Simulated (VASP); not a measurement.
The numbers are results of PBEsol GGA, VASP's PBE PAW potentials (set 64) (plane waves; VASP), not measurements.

Input for VASP

POSCAR:
```
SnO2
1
    4.7422305460     0.0000000000     0.0000000000
    0.0000000000     5.7629058151     0.0000000000
    0.0000000000     0.0000000000     5.2607471579
Sn O
4 8
Direct
  0.5000000000   0.6660215042   0.7500000000
  0.5000000000   0.3339784958   0.2500000000
  0.0000000000   0.8339784958   0.2500000000
  0.0000000000   0.1660215042   0.7500000000
  0.7306425692   0.6059305735   0.0779623671
  0.2693574308   0.3940694265   0.9220376329
  0.7693574308   0.8940694265   0.5779623671
  0.2306425692   0.1059305735   0.4220376329
  0.2306425692   0.8940694265   0.9220376329
  0.7693574308   0.1059305735   0.0779623671
  0.2693574308   0.6059305735   0.4220376329
  0.7306425692   0.3940694265   0.5779623671
```

**KPOINTS**
```
Automatic mesh
0
Gamma
9 7 8
0 0 0
```

### INCAR
```
NEDOS = 1001   ! DOS grid
LASPH = .True.   ! aspherical one-centre terms
EDIFF = 1E-7   ! SCF stop (eV)
PREC = Accurate
LREAL = .False.
ENCUT = 520
ISMEAR = 0   ! Gaussian
CSHIFT = 0.1
LOPTICS = .True.
GGA = PS   ! PBEsol
ALGO = Normal
LCHARG = .False.
LMAXMIX = 4   ! l cut-off of mixed one-centre charges
SYSTEM = SnO2
NBANDS = 186
NELM = 100   ! most electronic steps
SIGMA = 0.01   ! width (eV)
LWAVE = .False.
```

POTCAR, in this order: Sn_d O (PBE.64 set). Program: vasp_std.

Output

File OUTCAR:
```
 ion  position               nearest neighbor table
   1  0.500  0.666  0.750-   7 2.04   9 2.04   5 2.07  11 2.07   6 2.11  12 2.11   2 3.25   2 3.25
                             3 3.67   3 3.67   3 3.67   3 3.67   4 3.73   4 3.73   4 3.73   4 3.73
   2  0.500  0.334  0.250-   8 2.04  10 2.04   6 2.07  12 2.07  11 2.11   5 2.11   1 3.25   1 3.25
                             4 3.67   4 3.67   4 3.67   4 3.67   3 3.73   3 3.73   3 3.73   3 3.73
   3  0.000  0.834  0.250-   5 2.04  11 2.04   9 2.07   7 2.07  10 2.11   8 2.11   4 3.25   4 3.25
                             1 3.67   1 3.67   1 3.67   1 3.67   2 3.73   2 3.73   2 3.73   2 3.73
   4  0.000  0.166  0.750-   6 2.04  12 2.04  10 2.07   8 2.07   7 2.11   9 2.11   3 3.25   3 3.25
                             2 3.67   2 3.67   2 3.67   2 3.67   1 3.73   1 3.73   1 3.73   1 3.73
   5  0.731  0.606  0.078-   3 2.04   1 2.07   2 2.11
   6  0.269  0.394  0.922-   4 2.04   2 2.07   1 2.11
   7  0.769  0.894  0.578-   1 2.04   3 2.07   4 2.11
   8  0.231  0.106  0.422-   2 2.04   4 2.07   3 2.11
   9  0.231  0.894  0.922-   1 2.04   3 2.07   4 2.11
  10  0.769  0.106  0.078-   2 2.04   4 2.07   3 2.11
  11  0.269  0.606  0.422-   3 2.04   1 2.07   2 2.11
  12  0.731  0.394  0.578-   4 2.04   2 2.07   1 2.11
  LATTYP: Found a simple orthorhombic cell.
 ALAT       =     4.7422305460
 B/A-ratio  =     1.1093402370
 C/A-ratio  =     1.2152310520
 Subroutine PRICEL returns:
 Original cell was already a primitive cell.
 Subroutine GETGRP returns: Found  8 space group operations
The static configuration has the point symmetry S_2 .
 The point group associated with its full space group is D_2h.
The dynamic configuration has the point symmetry S_2 .
 Subroutine INISYM returns: Found  8 space group operations
 Subroutine IBZKPT returns following result:
 Found    100 irreducible k-points:

 Following reciprocal coordinates:
            Coordinates               Weight
  0.000000  0.000000  0.000000      1.000000
  0.111111  0.000000  0.000000      2.000000
  0.222222  0.000000  0.000000      2.000000
  0.333333  0.000000  0.000000      2.000000
  0.444444  0.000000  0.000000      2.000000
  0.000000  0.142857  0.000000      2.000000
  0.111111  0.142857  0.000000      4.000000
...
```

File OSZICAR:
```
       N       E                     dE             d eps       ncg     rms          rms(c)
DAV:   1     0.119696488950E+04    0.11970E+04   -0.31556E+04 53080   0.887E+02
DAV:   2     0.125037048794E+03   -0.10719E+04   -0.89400E+03 37272   0.281E+02
DAV:   3    -0.798988464594E+02   -0.20494E+03   -0.19715E+03 42174   0.995E+01
DAV:   4    -0.899393705997E+02   -0.10041E+02   -0.99949E+01 42496   0.220E+01
DAV:   5    -0.900669790145E+02   -0.12761E+00   -0.12754E+00 48608   0.246E+00    0.209E+01
DAV:   6    -0.792293393150E+02    0.10838E+02   -0.17519E+00 60296   0.239E+01    0.735E+00
DAV:   7    -0.793079787658E+02   -0.78639E-01   -0.27482E+00 43496   0.300E+00    0.475E+00
DAV:   8    -0.791948009238E+02    0.11318E+00   -0.24273E-01 43176   0.127E+00    0.111E+00
DAV:   9    -0.791692686984E+02    0.25532E-01   -0.91896E-03 57608   0.801E-01    0.167E-01
DAV:  10    -0.791707619499E+02   -0.14933E-02   -0.10115E-02 46336   0.276E-01    0.742E-02
DAV:  11    -0.791708120584E+02   -0.50109E-04   -0.37274E-04 46088   0.973E-02    0.536E-02
DAV:  12    -0.791707942079E+02    0.17850E-04   -0.51412E-05 44200   0.224E-02    0.237E-02
DAV:  13    -0.791707898405E+02    0.43674E-05   -0.13840E-05 50328   0.117E-02    0.196E-03
DAV:  14    -0.791707900464E+02   -0.20589E-06   -0.62295E-07 44008   0.368E-03    0.424E-04
DAV:  15    -0.791707899049E+02    0.14148E-06   -0.97227E-08 40120   0.720E-04    0.674E-04
DAV:  16    -0.791707899259E+02   -0.20973E-07   -0.25300E-09 24112   0.138E-04
   1 F= -.79170790E+02 E0= -.79170790E+02  d E =-.391045E-44
 imaginary and real dielectric function
```

### OUTCAR
```
------------------------ aborting loop because EDIFF is reached ----------------------------------------
  FORCE on cell =-STRESS in cart. coord.  units (eV):
  Direction    XX          YY          ZZ          XY          YZ          ZX
  --------------------------------------------------------------------------------------
  Total       -0.0133161     -0.1751983     -0.2119408      0.0000000      0.0000000      0.0000000
  in kB       -0.1483943     -1.9523998     -2.3618561      0.0000000      0.0000000      0.0000000
  external PRESSURE =      -1.4875501 kB  Pullay stress =       0.0000000 kB
  volume of cell :      143.77
      direct lattice vectors                 reciprocal lattice vectors
     4.742230546  0.000000000  0.000000000     0.210871232  0.000000000  0.000000000
     0.000000000  5.762905815  0.000000000     0.000000000  0.173523572  0.000000000
     0.000000000  0.000000000  5.260747158     0.000000000  0.000000000  0.190087067
 POSITION                                       TOTAL-FORCE (eV/Angst)
 -----------------------------------------------------------------------------------
      2.37112      3.83822      3.94556         0.000000      0.011004     -0.000000
      2.37112      1.92469      1.31519         0.000000     -0.011004     -0.000000
      0.00000      4.80614      1.31519         0.000000     -0.011004     -0.000000
      0.00000      0.95677      3.94556         0.000000      0.011004     -0.000000
      3.46488      3.49192      0.41014         0.011695      0.000599     -0.000650
      1.27736      2.27098      4.85061        -0.011695     -0.000599      0.000650
      3.64847      5.15244      3.04051        -0.011695     -0.000599     -0.000650
      1.09376      0.61047      2.22023         0.011695      0.000599      0.000650
      1.09376      5.15244      4.85061         0.011695     -0.000599      0.000650
      3.64847      0.61047      0.41014        -0.011695      0.000599     -0.000650
      1.27736      3.49192      2.22023        -0.011695      0.000599      0.000650
      3.46488      2.27098      3.04051         0.011695     -0.000599     -0.000650
 -----------------------------------------------------------------------------------
    total drift:                                0.000000      0.000000     -0.000000
  FREE ENERGIE OF THE ION-ELECTRON SYSTEM (eV)
  ---------------------------------------------------
  free  energy   TOTEN  =       -79.1707899259 eV

  energy  without entropy=      -79.1707899259  energy(sigma->0) =      -79.17078993

 plasma frequency squared (from intraband transitions) (eV^2)
  --------------------------------------------------------------------------------------
       0.000       0.000       0.000
       0.000       0.000       0.000
       0.000       0.000       0.000

 plasma frequency squared (from interband transitions, int dw w eps(2)(w)) (eV^2)
  --------------------------------------------------------------------------------------
     653.385       0.000       0.000       0.000      -0.000      -0.000
       0.000       0.000     652.978       0.000       0.000       0.000
      -0.000       0.000       0.000       0.000     653.493       0.000
```
(Selected blocks of OUTCAR.)

### OUTCAR
```
 val. band max:        5.6460522406   @ k =   0.3333   0.0000   0.0000

 cond. band min:       6.8500058742   @ k =   0.0000   0.0000   0.0000


 Fermi energy:         5.7417384749

 k-point     1 :       0.0000    0.0000    0.0000
  band No.  band energies     occupation
      1     -14.9103      2.00000
      2     -14.7779      2.00000
      3     -14.6952      2.00000
      4     -14.4038      2.00000
      5     -14.2807      2.00000
      6     -14.1178      2.00000
      7     -14.0183      2.00000
      8     -14.0044      2.00000
      9     -13.9703      2.00000
     10     -13.9280      2.00000
     11     -13.9056      2.00000
     12     -13.9053      2.00000
     13     -13.8693      2.00000
     14     -13.8675      2.00000
     15     -13.8317      2.00000
     16     -13.8204      2.00000
     17     -13.8119      2.00000
     18     -13.8073      2.00000
     19     -13.8018      2.00000
     20     -13.7809      2.00000
     21     -12.9331      2.00000
     22     -11.2675      2.00000
     23     -11.0112      2.00000
     24     -10.9261      2.00000
     25     -10.6514      2.00000
     26      -9.5226      2.00000
     27      -9.4639      2.00000
     28      -9.2894      2.00000
     29      -2.1471      2.00000
     30      -1.1631      2.00000
     31      -0.9874      2.00000
     32       0.5463      2.00000
     33       0.9462      2.00000
     34       1.2502      2.00000
     35       1.5175      2.00000
     36       2.7169      2.00000
     37       2.7273      2.00000
     38       2.7796      2.00000
     39       2.9095      2.00000
     40       3.4610      2.00000
     41       3.6249      2.00000
     42       3.6298      2.00000
     43       4.2549      2.00000
     44       4.2687      2.00000
     45       4.5323      2.00000
     46       4.7626      2.00000
     47       5.0284      2.00000
     48       5.0472      2.00000
     49       5.0598      2.00000
     50       5.4870      2.00000
     51       5.5374      2.00000
...
```

The dielectric response may not be converged in the k-mesh; for small gaps it tends to come out too large. Unless said otherwise, spin-orbit coupling is left out, though it shifts the bands of the heavy elements here.

The structure comes from a computed database's SnO2 entry (Pbcn); how it stands against other phases isn't given here. It was relaxed first.
